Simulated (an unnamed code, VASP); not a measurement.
## Pt2Rh: VASP beside the unnamed code

```xyz
6
Lattice="5.2675 0.0000 0.0000 0.0000 5.2675 0.0000 0.0000 0.0000 4.2540" Properties=species:S:1:pos:R:3 pbc="T T T"
Rh    0.0000    0.0000    0.0000
Rh    2.6337    2.6337    2.1270
Pt    1.6932    1.6932    0.0000
Pt    0.9405    4.3270    2.1270
Pt    3.5742    3.5742    0.0000
Pt    4.3270    0.9405    2.1270
```

The cell was built by a generator and needn't be a form met in nature.

Alike in both runs: functional PBEsol; k mesh 4 × 4 × 5; no spin polarisation.

The unnamed code relaxed the structure, and its values are those at the end. VASP's run is a single point on that final structure, the one shown.

```csv
,VASP,unnamed code
version,VASP 6.6.1,unnamed code
potentials or method,"VASP PAW PBE potentials, release 64 (Rh_pv, Pt)",PAW plane waves
plane-wave cutoff (eV),520,420
occupations,"fermi-dirac, width 0.1 eV",fermi-dirac
valence electrons in the cell,70,106
```

```tsv
	VASP	unnamed code	unnamed code less VASP
gap on the k mesh at the Fermi level (eV)	none	none	-
pressure (GPa)	-0.1	0.0	+0.10
rms of the force components (eV/Å)	0.014	0.000	-0.0142
```

A gap of «none» marks a metal or a gap that the smearing closes. The two sets of potentials don't hold the same shells in valence.

Caveats: the PAW data sets were made with another functional, which shifts forces and pressure a little (VASP). Spin-orbit coupling is left out, which matters for the levels of Pt.
